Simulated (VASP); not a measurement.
Level of theory: PBE GGA, VASP's PBE PAW potentials (set 64) (plane waves; VASP).

Input for VASP

**INCAR**
```
SYSTEM = Ca(ZnP)2
PREC = Accurate; ENCUT = 400; LREAL = .False.
LASPH = .True.; KSPACING = 0.35; KGAMMA = .False.
EDIFF = 1E-6; NELM = 100; ALGO = Normal
LMAXMIX = 4
ISMEAR = 0; SIGMA = 0.05
GGA = PE
ISIF = 2
LWAVE = .False.; LCHARG = .False.
```

POSCAR:
```
Ca(ZnP)2
1
    4.0154300000     0.0000000000     0.0000000000
   -2.0077150000     3.4774640000     0.0000000000
    0.0000000000     0.0000000000     6.8128800000
Ca Zn P
1 2 2
Direct
  0.0000000000   0.0000000000   0.0000000000
  0.3333330000   0.6666670000   0.6332800000
  0.6666670000   0.3333330000   0.3667200000
  0.6666670000   0.3333330000   0.7362500000
  0.3333330000   0.6666670000   0.2637500000
```

POTCAR, in this order: Ca_sv Zn P (PBE.64 set). Program: vasp_std.

Output

File OSZICAR:
```
       N       E                     dE             d eps       ncg     rms          rms(c)
DAV:   1     0.276172093973E+03    0.27617E+03   -0.18268E+04  1716   0.165E+03
DAV:   2     0.543425601360E+00   -0.27563E+03   -0.27080E+03  1742   0.371E+02
DAV:   3    -0.192084584209E+02   -0.19752E+02   -0.19610E+02  2100   0.106E+02
DAV:   4    -0.198964019448E+02   -0.68794E+00   -0.68680E+00  2976   0.154E+01
DAV:   5    -0.199054091886E+02   -0.90072E-02   -0.89982E-02  2326   0.169E+00    0.848E+00
DAV:   6    -0.184258531646E+02    0.14796E+01   -0.65880E+00  2262   0.551E+01    0.711E+00
DAV:   7    -0.184523130267E+02   -0.26460E-01   -0.25050E+00  1848   0.114E+01    0.368E+00
DAV:   8    -0.184493186346E+02    0.29944E-02   -0.82162E-02  2678   0.322E+00    0.135E+00
DAV:   9    -0.184494377787E+02   -0.11914E-03   -0.21873E-02  2214   0.229E+00    0.188E-01
DAV:  10    -0.184495340722E+02   -0.96293E-04   -0.17844E-03  2114   0.412E-01    0.128E-01
DAV:  11    -0.184497583238E+02   -0.22425E-03   -0.74182E-04  2720   0.242E-01    0.420E-02
DAV:  12    -0.184497922153E+02   -0.33891E-04   -0.13571E-04  2150   0.126E-01    0.179E-02
DAV:  13    -0.184497955950E+02   -0.33797E-05   -0.24738E-05  2116   0.314E-02    0.248E-03
DAV:  14    -0.184497960304E+02   -0.43541E-06   -0.27000E-06  1910   0.114E-02
   1 F= -.18449796E+02 E0= -.18449796E+02  d E =-.242518E-18
```

OUTCAR:
```
------------------------ aborting loop because EDIFF is reached ----------------------------------------
  FORCE on cell =-STRESS in cart. coord.  units (eV):
  Direction    XX          YY          ZZ          XY          YZ          ZX
  --------------------------------------------------------------------------------------
  Total        0.8674080      0.8674079      0.7469305      0.0000000     -0.0000000     -0.0000000
  in kB       14.6085996     14.6085963     12.5795560      0.0000000     -0.0000000     -0.0000000
  external PRESSURE =      13.9322507 kB  Pullay stress =       0.0000000 kB
  volume of cell :       95.13
      direct lattice vectors                 reciprocal lattice vectors
     4.015430000  0.000000000  0.000000000     0.249039331  0.143782941  0.000000000
    -2.007715000  3.477464000  0.000000000     0.000000000  0.287565881  0.000000000
     0.000000000  0.000000000  6.812880000     0.000000000  0.000000000  0.146780803
 POSITION                                       TOTAL-FORCE (eV/Angst)
 -----------------------------------------------------------------------------------
      0.00000      0.00000      0.00000        -0.000000      0.000000      0.000000
     -0.00000      2.31831      4.31446         0.000000      0.000000      0.022740
      2.00772      1.15915      2.49842        -0.000000      0.000000     -0.022740
      2.00772      1.15915      5.01598         0.000000      0.000000      0.164315
     -0.00000      2.31831      1.79690        -0.000000      0.000000     -0.164315
 -----------------------------------------------------------------------------------
    total drift:                                0.000000      0.000000      0.000000
  FREE ENERGIE OF THE ION-ELECTRON SYSTEM (eV)
  ---------------------------------------------------
  free  energy   TOTEN  =       -18.4497960304 eV

  energy  without entropy=      -18.4497960304  energy(sigma->0) =      -18.44979603
```
(Selected blocks of OUTCAR.)

The structure comes from a computed database's CaZn2P2 entry (P-3m1); how it stands against other phases isn't given here. The cell was not relaxed at this level. The run is one of a series of settings (KGAMMA = .FALSE., KSPACING = 0.35, KPOINTS file removed against the base run), some of them coarse on purpose.
